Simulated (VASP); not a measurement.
Computed with PBE GGA, VASP's PBE PAW potentials (set 64) (plane waves; VASP).

A VASP calculation is set up with these files.

**KPOINTS**
```
Automatic mesh
0
Gamma
12 12 12
0 0 0
```

File POSCAR:
```
Sn
1.0
 -2.9993000000   2.8296000000   1.5522980000
  2.9993000000  -2.8296000000   1.5522980000
  2.9993000000   2.8296000000  -1.5522980000
Sn
2
Cartesian
  2.9993000000   0.0000000000   0.7761490000
  0.0557269940   0.0000000000  -0.0000000000
```

**INCAR**
```
# general
SYSTEM   =  Sn
PREC     =  Accurate
ENCUT    =  520
LREAL    =  .FALSE.
LASPH    =  .TRUE.

# electronic loop
EDIFF    =  1E-6
NELM     =  100
ALGO     =  Normal   # blocked Davidson
LMAXMIX  =  4   # l cut-off of mixed one-centre charges

# smearing
ISMEAR   =  1
SIGMA    =  0.1   # width (eV)

# functional
GGA      =  PE

# ions
ISIF     =  2

# output
LWAVE    =  .FALSE.
LCHARG   =  .FALSE.
```

POTCAR, in this order: Sn_d (PBE.64 set). Program: vasp_std.

Output of the run:

**OUTCAR**
```
 ion  position               nearest neighbor table
   1  0.250  0.750  0.500-   2 2.93   2 2.93   2 3.04   2 3.15   2 3.66   2 3.66   2 3.75
   2  0.000  0.009  0.009-   1 2.93   1 2.93   1 3.04   1 3.15   1 3.66   1 3.66   1 3.75
  LATTYP: Found a body centered orthorhombic cell.
 ALAT       =     3.1045960000
 B/A-ratio  =     1.8228458711
 C/A-ratio  =     1.9321676637
 Subroutine PRICEL returns:
 Original cell was already a primitive cell.
 Subroutine GETGRP returns: Found  4 space group operations
The static configuration has the point symmetry C_1h.
 The point group associated with its full space group is C_2h.
The dynamic configuration has the point symmetry C_1h.
 Subroutine INISYM returns: Found  4 space group operations
 Subroutine IBZKPT returns following result:
 Found    476 irreducible k-points:

 Following reciprocal coordinates:
            Coordinates               Weight
  0.000000  0.000000  0.000000      1.000000
  0.083333  0.000000 -0.000000      4.000000
  0.166667 -0.000000  0.000000      4.000000
  0.250000 -0.000000  0.000000      4.000000
  0.333333  0.000000 -0.000000      4.000000
  0.416667 -0.000000  0.000000      4.000000
  0.500000 -0.000000  0.000000      2.000000
  0.000000  0.083333  0.000000      2.000000
  0.083333  0.000000 -0.083333      2.000000
  0.083333  0.083333 -0.000000      4.000000
  0.083333  0.083333 -0.166667      4.000000
  0.166667  0.083333  0.000000      4.000000
  0.083333  0.166667 -0.250000      4.000000
  0.250000  0.083333 -0.000000      4.000000
  0.083333  0.250000 -0.333333      4.000000
  0.333333  0.083333  0.000000      4.000000
  0.083333  0.333333 -0.416667      4.000000
  0.416667  0.083333  0.000000      4.000000
  0.083333  0.416667  0.500000      4.000000
  0.500000  0.083333  0.000000      4.000000
  0.083333  0.500000  0.416667      4.000000
...
```

OSZICAR:
```
       N       E                     dE             d eps       ncg     rms          rms(c)
DAV:   1     0.201930639545E+03    0.20193E+03   -0.15069E+04 17168   0.245E+03
DAV:   2     0.101882766085E+02   -0.19174E+03   -0.18955E+03 17162   0.450E+02
DAV:   3    -0.702238331672E+01   -0.17211E+02   -0.17029E+02 19714   0.139E+02
DAV:   4    -0.752725645138E+01   -0.50487E+00   -0.50352E+00 19666   0.259E+01
DAV:   5    -0.754647588983E+01   -0.19219E-01   -0.19218E-01 23164   0.461E+00    0.253E+00
DAV:   6    -0.752773831370E+01    0.18738E-01   -0.35112E-02 22328   0.299E+00    0.142E+00
DAV:   7    -0.752227371011E+01    0.54646E-02   -0.22427E-02 22254   0.235E+00    0.170E-01
DAV:   8    -0.752216621290E+01    0.10750E-03   -0.21784E-03 20166   0.702E-01    0.351E-02
DAV:   9    -0.752217410122E+01   -0.78883E-05   -0.63915E-05 21426   0.860E-02    0.136E-02
DAV:  10    -0.752217223685E+01    0.18644E-05   -0.78297E-06 20730   0.406E-02    0.213E-03
DAV:  11    -0.752217234586E+01   -0.10901E-06   -0.38663E-07  9310   0.908E-03
   1 F= -.75221723E+01 E0= -.75222098E+01  d E =0.112264E-03
```

### OUTCAR
```
------------------------ aborting loop because EDIFF is reached ----------------------------------------
  FORCE on cell =-STRESS in cart. coord.  units (eV):
  Direction    XX          YY          ZZ          XY          YZ          ZX
  --------------------------------------------------------------------------------------
  Total        0.1351444      2.5740597      1.7606469      0.0000000      0.0000000      0.0331994
  in kB        4.1089280     78.2616763     53.5306860      0.0000000      0.0000000      1.0093944
  external PRESSURE =      45.3004301 kB  Pullay stress =       0.0000000 kB
  volume of cell :       52.70
      direct lattice vectors                 reciprocal lattice vectors
    -2.999300000  2.829600000  1.552298000     0.000000000  0.176703421  0.322103101
     2.999300000 -2.829600000  1.552298000     0.166705565  0.000000000  0.322103101
     2.999300000  2.829600000 -1.552298000     0.166705565  0.176703421  0.000000000
 POSITION                                       TOTAL-FORCE (eV/Angst)
 -----------------------------------------------------------------------------------
      2.99930     -0.00000      0.77615         0.135927      0.000000     -0.165562
      0.05573      0.00000      0.00000        -0.135927     -0.000000      0.165562
 -----------------------------------------------------------------------------------
    total drift:                               -0.000042     -0.000000      0.000000
  FREE ENERGIE OF THE ION-ELECTRON SYSTEM (eV)
  ---------------------------------------------------
  free  energy   TOTEN  =        -7.5221723459 eV

  energy  without entropy=       -7.5222846096  energy(sigma->0) =       -7.52220977
```
(Selected blocks of OUTCAR.)

The crystal is Sn in a distorted beta structure: the tetragonal cell is strained so that its two equal axes differ, and one atom is moved off its site, which lowers the symmetry to C2/m. The forces come from both: the shift is along x and gives the force along x, while the strain by itself already allows a force along z. Neither cell nor atoms were relaxed. The run is one of a series of settings (ENCUT = 520 against the base run), some of them coarse on purpose.
